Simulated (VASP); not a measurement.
# TeS3 (P6/mmm) in VASP: a series of runs

Runs on TeS3. Level: PBE. Tasks: single point.

Everything below comes from runs of VASP 6.6.1. Logs are shortened: lines on timing, memory, paths and dates and some standing lists are left out, and cuts for length are marked.

## (1) The cell of the first run

The structure is hexagonal, space group P6/mmm (No. 191). The conventional cell has a = 5.275 Å, b = 5.275 Å, c = 3.313 Å, α = 90.00°, β = 90.00°, γ = 120.00°. Te (site symmetry 6/mmm) has 12 S at 3.11 Å and 2 Te at 3.31 Å within 4.1 Å. S (site symmetry mmm) has 6 S at 2.64 to 3.31 Å and 4 Te at 3.11 Å within 3.5 Å.

The cell was generated, and may not be a known phase.

## (2) Single point, PBE

The input, INCAR:

```
PREC = Accurate
ENCUT = 500
EDIFF = 1E-6
ISMEAR = 0
SIGMA = 0.15
LREAL = False
LASPH = True
NELM = 120
ALGO = Normal
ISIF = 2
LWAVE = False
LCHARG = False
GGA = PE
NBANDS = 20
GGA_COMPAT = False
```

The input, KPOINTS:

```
Automatic mesh
0
Gamma
  3 3 3
```

The input, POSCAR:

```
TeS3
1.0
    5.2749021650     -0.0000000030      0.0000000000
   -2.6374510799      4.5681992789      0.0000000000
    0.0000000000      0.0000000000      3.3133350888
Te S
1 3
Direct
    0.0000000000      0.0000000000      0.5000000000
    0.5000000000      0.0000000000      0.0000000000
    0.0000000000      0.5000000000      0.0000000000
    0.5000000000      0.5000000000      0.0000000000
```

Potentials or basis: VASP PAW PBE potentials, release 64 (Te, S).

Launch:

```console
$ cat potpaw_PBE.64/Te/POTCAR potpaw_PBE.64/S/POTCAR > POTCAR
$ mpirun -np 1 vasp_std > vasp.out
```

OUTCAR:

```text
PREC = Accurate
   ENCUT = 500
   EDIFF = 1E-6
   ISMEAR = 0
   LREAL = False
   LASPH = True
   NELM = 120
   ISIF = 2
   GGA = PE

 ion  position               nearest neighbor table
   1  0.000  0.000  0.500-   2 3.11   2 3.11   2 3.11   2 3.11   3 3.11   3 3.11   3 3.11   3 3.11
                             4 3.11   4 3.11   4 3.11   4 3.11
   2  0.500  0.000  0.000-   4 2.64   4 2.64   3 2.64   3 2.64   1 3.11   1 3.11   1 3.11   1 3.11

   3  0.000  0.500  0.000-   4 2.64   4 2.64   2 2.64   2 2.64   1 3.11   1 3.11   1 3.11   1 3.11

   4  0.500  0.500  0.000-   3 2.64   3 2.64   2 2.64   2 2.64   1 3.11   1 3.11   1 3.11   1 3.11

  LATTYP: Found a hexagonal cell.
 ALAT       =     5.2749021650
 C/A-ratio  =     0.6281320459

  Lattice vectors:

 A1 = (   5.2749021650,  -0.0000000030,   0.0000000000)
 A2 = (  -2.6374510799,   4.5681992789,   0.0000000000)
 A3 = (   0.0000000000,   0.0000000000,   3.3133350888)

Analysis of symmetry for initial positions (statically):
=====================================================================
 Subroutine PRICEL returns:
 Original cell was already a primitive cell.

 Routine SETGRP: Setting up the symmetry group for a
 hexagonal supercell.

 Subroutine GETGRP returns: Found 24 space group operations
 (whereof 24 operations were pure point group operations)
 out of a pool of 24 trial point group operations.

The static configuration has the point symmetry D_6h.

Analysis of symmetry for dynamics (positions and initial velocities):
=====================================================================
 Subroutine PRICEL returns:
 Original cell was already a primitive cell.

 Routine SETGRP: Setting up the symmetry group for a
 hexagonal supercell.

 Subroutine GETGRP returns: Found 24 space group operations
 (whereof 24 operations were pure point group operations)
 out of a pool of 24 trial point group operations.

The dynamic configuration has the point symmetry D_6h.

 Subroutine INISYM returns: Found 24 space group operations
 (whereof 24 operations are pure point group operations),
 and found     1 'primitive' translations

----------------------------------------------------------------------------------------

                                     Primitive cell

  volume of cell :      79.8408

  direct lattice vectors                    reciprocal lattice vectors
     5.274902165 -0.000000003  0.000000000     0.189576976  0.109452318  0.000000000
    -2.637451080  4.568199279  0.000000000     0.000000000  0.218904636  0.000000000
     0.000000000  0.000000000  3.313335089     0.000000000  0.000000000  0.301810705

  length of vectors
     5.274902165  5.274902165  3.313335089     0.218904636  0.218904636  0.301810705

  position of ions in fractional coordinates (direct lattice)
     0.000000000  0.000000000  0.500000000
     0.500000000  0.000000000  0.000000000
     0.000000000  0.500000000  0.000000000
     0.500000000  0.500000000  0.000000000

  ion indices of the primitive-cell ions
   primitive index   ion index
                 1           1
                 2           2
                 3           3
                 4           4

----------------------------------------------------------------------------------------

 KPOINTS: Automatic mesh

Automatic generation of k-mesh.
 Grid dimensions read from file:
 generate k-points for:    3    3    3

 Generating k-lattice:

  Cartesian coordinates                     Fractional coordinates (reciprocal lattice)
     0.063192325  0.036484106  0.000000000     0.333333333  0.000000000  0.000000000
     0.000000000  0.072968212  0.000000000    -0.000000000  0.333333333  0.000000000
     0.000000000  0.000000000  0.100603568     0.000000000  0.000000000  0.333333333

  Length of vectors
     0.072968212  0.072968212  0.100603568

  Shift w.r.t. Gamma in fractional coordinates (k-lattice)
     0.000000000  0.000000000  0.000000000

 Subroutine IBZKPT returns following result:
 ===========================================

 Found      6 irreducible k-points:

 Following reciprocal coordinates:
            Coordinates               Weight
  0.000000  0.000000  0.000000      1.000000
  0.333333  0.000000  0.000000      6.000000
  0.333333  0.333333  0.000000      2.000000
  0.000000  0.000000  0.333333      2.000000
  0.333333  0.000000  0.333333     12.000000
  0.333333  0.333333  0.333333      4.000000
   k-points           NKPTS =      6   k-points in BZ     NKDIM =      6   number of bands    NBANDS=     20
   number of dos      NEDOS =    301   number of ions     NIONS =      4
   total plane-waves  NPLWV =  38400
   dimension x,y,z NGX =    40 NGY =   40 NGZ =   24
   dimension x,y,z NGXF=    80 NGYF=   80 NGZF=   48
   ions per type =               1   3
   NGX,Y,Z   is equivalent  to a cutoff of  12.61, 12.61, 12.04 a.u.
   NGXF,Y,Z  is equivalent  to a cutoff of  25.21, 25.21, 24.08 a.u.
 SYSTEM =  unknown system
   PREC   = accura    normal or accurate (medium, high low for compatibility)
   ISTART =      0    job   : 0-new  1-cont  2-samecut
   ICHARG =      2    charge: 1-file 2-atom 10-const
   ISPIN  =      1    spin polarized calculation?
   LNONCOLLINEAR =      F non collinear calculations
   LSORBIT =      F    spin-orbit coupling
   LASPH  =      T    aspherical Exc in radial PAW
   ENCUT  =  500.0 eV  36.75 Ry    6.06 a.u.   9.62  9.62  6.04*2*pi/ulx,y,z
   NELM   =    120;   NELMIN=  2; NELMDL= -5     # of ELM steps
   EDIFF  = 0.1E-05   stopping-criterion for ELM
   LREAL  =      F    real-space projection
   EDIFFG = 0.1E-04   stopping-criterion for IOM
   NSW    =      0    number of steps for IOM
   IBRION =     -1    ionic relax: 0-MD 1-quasi-New 2-CG
   NFREE  =      0    steps in history (QN), initial steepest desc. (CG)
   ISIF   =      2    stress and relaxation
   ISYM   =      2    0-nonsym 1-usesym 2-fastsym
   POTIM  = 0.5000    time-step for ionic-motion
   TEBEG  =    0.0;   TEEND  =   0.0 temperature during run
   PSTRESS=    0.0 pullay stress
   NELECT =      24.0000    total number of electrons
   NUPDOWN=      -1.0000    fix difference up-down
   EMIN   =  10.00;   EMAX   =-10.00  energy-range for DOS
   EFERMI =   0.00;   METHOD = LEGACY
   ISMEAR =     0;   SIGMA  =   0.15  broadening in eV -4-tet -1-fermi 0-gaus
   EFERMI_NEDOS =   21; number of points for ismear=-14 and -15
   IALGO  =     38    algorithm
   IMIX   =      4    mixing-type and parameters
     AMIX     =   0.40;   BMIX     =  1.00
     AMIX_MAG =   1.60;   BMIX_MAG =  1.00
  volume/ion in A,a.u.               =      19.96       134.70
  Fermi-wavevector in a.u.,A,eV,Ry     =   1.096656  2.072379 16.363098  1.202654
  Thomas-Fermi vector in A             =   2.233002
   LORBIT       =      0    0 simple, 1 ext, 2 COOP (PROOUT), +10 PAW based schemes
   GGA     = PE    functional components
   LHFCALC =     F    Hartree Fock is set to
   AEXX    =    0.0000 exact exchange contribution
   IVDW    =     0    specifies the selected vdW correction
   LEPSILON=     F    determine dielectric tensor
   LRPA    =     F    only Hartree local field effects (RPA)
 non-spin polarized calculation
 Gauss-broadening in eV      SIGMA  =   0.15
  energy-cutoff  :      500.00
  volume of cell :       79.84
 maximum number of plane-waves:      2053
 NGX is ok and might be reduce to    40
   NGX = 19   NGY = 19   NGZ = 13

 number of electron      23.9999999 magnetization

 Free energy of the ion-electron system (eV)
  ---------------------------------------------------
  ext. energy  EPLUGINS =         0.00000000
  ---------------------------------------------------
  free energy    TOTEN  =       -12.17886657 eV

  energy without entropy =      -12.14446379  energy(sigma->0) =      -12.16166518

 E-fermi :   6.9388     XC(G=0): -10.4282

 val. band max:        6.8931569249   @ k =   0.3333   0.0000   0.3333
 cond. band min:       7.3022502770   @ k =   0.3333   0.3333   0.3333
 fundamental gap:      0.4090933521
 Fermi energy:         6.9388244074

 k-point     1 :       0.0000    0.0000    0.0000
  band No.  band energies     occupation
      1      -8.8225      2.00000
      2      -4.5446      2.00000
      3      -4.5446      2.00000
      4      -3.8519      2.00000
      5      -0.0348      2.00000
      6       0.3853      2.00000
      7       0.3853      2.00000
      8       4.4492      2.00000
      9       7.3774      0.00004
     10       7.3774      0.00004
     11       8.2744      0.00000
     12       8.2744      0.00000
     13       8.3262      0.00000
     14       9.5757      0.00000
     15      10.6448      0.00000
     16      10.6448      0.00000
     17      10.9356      0.00000
     18      14.6838      0.00000
     19      15.0012      0.00000
     20      15.0012      0.00000

 k-point     2 :       0.3333    0.0000    0.0000
  band No.  band energies     occupation
      1      -8.1484      2.00000
      2      -6.2126      2.00000
      3      -4.7842      2.00000
      4      -4.3012      2.00000
      5       1.4150      2.00000
      6       1.7667      2.00000
      7       3.1660      2.00000
      8       5.0370      2.00000
      9       5.7110      2.00000
     10       5.7812      2.00000
     11       6.5257      1.99990
     12       7.3147      0.00039
     13       7.8519      0.00000
     14       8.6613      0.00000
     15       9.0038      0.00000
     16       9.8918      0.00000
     17      11.8598      0.00000
     18      14.4765      0.00000
     19      15.1976      0.00000
     20      16.5358      0.00000

 k-point     3 :       0.3333    0.3333    0.0000
  band No.  band energies     occupation
      1      -6.9897      2.00000
      2      -6.9897      2.00000
      3      -6.4347      2.00000
      4      -3.3841      2.00000
      5       2.2631      2.00000
      6       2.2631      2.00000
      7       4.8490      2.00000
      8       5.3039      2.00000
      9       5.3039      2.00000
     10       5.9350      2.00000
     11       5.9350      2.00000
     12       6.6001      1.99859
     13       7.4588      0.00000
     14       7.4686      0.00000
     15       7.4686      0.00000
     16       9.0970      0.00000
     17      13.5494      0.00000
     18      13.8635      0.00000
     19      13.8635      0.00000
     20      17.3136      0.00000

 k-point     4 :       0.0000    0.0000    0.3333
  band No.  band energies     occupation
      1      -8.0250      2.00000
      2      -4.0983      2.00000
      3      -4.0983      2.00000
      4      -3.9028      2.00000
      5       0.3758      2.00000
      6       1.5273      2.00000
      7       1.5273      2.00000
      8       2.2654      2.00000
      9       4.8263      2.00000
     10       5.0324      2.00000
     11       5.0324      2.00000
     12       6.0614      2.00000
     13       6.0614      2.00000
     14       8.6368      0.00000
     15      10.0918      0.00000
     16      10.0918      0.00000
     17      11.7778      0.00000
     18      16.0200      0.00000
     19      16.1892      0.00000
     20      16.1892      0.00000

 k-point     5 :       0.3333    0.0000    0.3333
  band No.  band energies     occupation
      1      -7.4177      2.00000
      2      -5.5521      2.00000
      3      -4.2687      2.00000
      4      -3.9336      2.00000
      5       0.8865      2.00000
      6       2.2053      2.00000
      7       2.7001      2.00000
      8       2.7886      2.00000
      9       4.1982      2.00000
     10       4.3480      2.00000
     11       5.5597      2.00000
     12       6.3288      2.00000
     13       6.8932      1.33321
     14       7.6681      0.00000
     15       8.4353      0.00000
     16       9.8075      0.00000
     17      13.0908      0.00000
     18      14.2252      0.00000
     19      15.2235      0.00000
     20      16.1944      0.00000

 k-point     6 :       0.3333    0.3333    0.3333
  band No.  band energies     occupation
      1      -6.4537      2.00000
      2      -6.4537      2.00000
      3      -5.2765      2.00000
      4      -3.3410      2.00000
      5       1.9600      2.00000
      6       2.1893      2.00000
      7       2.1893      2.00000
      8       3.1445      2.00000
      9       3.1445      2.00000
     10       5.4916      2.00000
     11       6.2694      2.00000
     12       6.2694      2.00000
     13       7.3023      0.00061
     14       7.7758      0.00000
     15       8.0910      0.00000
     16       8.0910      0.00000
     17      13.5958      0.00000
     18      13.5958      0.00000
     19      15.1142      0.00000
     20      15.1142      0.00000

------------------------ aborting loop because EDIFF is reached ----------------------------------------

  FORCE on cell =-STRESS in cart. coord.  units (eV):
  Direction    XX          YY          ZZ          XY          YZ          ZX
  --------------------------------------------------------------------------------------
  -------------------------------------------------------------------------------------
  Total       -0.3358257     -0.3358257     -0.0880396     -0.0000000     -0.0000000      0.0000000
  in kB       -6.7390665     -6.7390665     -1.7667034     -0.0000000     -0.0000000      0.0000000
  external PRESSURE =      -5.0816121 kB  Pullay stress =       0.0000000 kB

 VOLUME and BASIS-vectors are now :
 -----------------------------------------------------------------------------
  energy-cutoff  :      500.00
  volume of cell :       79.84
      direct lattice vectors                 reciprocal lattice vectors
     5.274902165 -0.000000003  0.000000000     0.189576976  0.109452318  0.000000000
    -2.637451080  4.568199279  0.000000000     0.000000000  0.218904636  0.000000000
     0.000000000  0.000000000  3.313335089     0.000000000  0.000000000  0.301810705

 POSITION                                       TOTAL-FORCE (eV/Angst)
 -----------------------------------------------------------------------------------
      0.00000      0.00000      1.65667        -0.000000      0.000000      0.000000
      2.63745     -0.00000      0.00000        -0.000000      0.000000      0.000000
     -1.31873      2.28410      0.00000         0.000000      0.000000      0.000000
      1.31873      2.28410      0.00000         0.000000      0.000000      0.000000
 -----------------------------------------------------------------------------------
    total drift:                               -0.000000      0.000000     -0.000000

  FREE ENERGIE OF THE ION-ELECTRON SYSTEM (eV)
  ---------------------------------------------------
  free  energy   TOTEN  =       -12.1788665659 eV

  energy  without entropy=      -12.1444637862  energy(sigma->0) =      -12.16166518
```

Run time: 9.3 s. Hardware: 1 thread of Intel Xeon 8481C, shared host; peak memory 0.18 GiB.

Results:

- Free energy: -12.1789 eV
- Pressure: -0.5 GPa
- Band gap on the k mesh: zero (bands 12 and 13 overlap by 2.21 eV)

Levels at points of the mesh, in eV from the Fermi level:
```tsv
k point	band 9	band 10	band 11	band 12	band 13	band 14	band 15	band 16
(0.00, 0.00, 0.00)	0.44	0.44	1.34	1.34	1.39	2.64	3.71	3.71
```

Caveat: the k points lie up to 0.63 Å⁻¹ apart, too coarse for converged energies and pressures of a metal; spin-orbit coupling is left out, which moves the levels of the heavy elements.

(Continued in part 2 of 2.)

The gap in the log of VASP goes by the Fermi energy; the results here count the filled bands.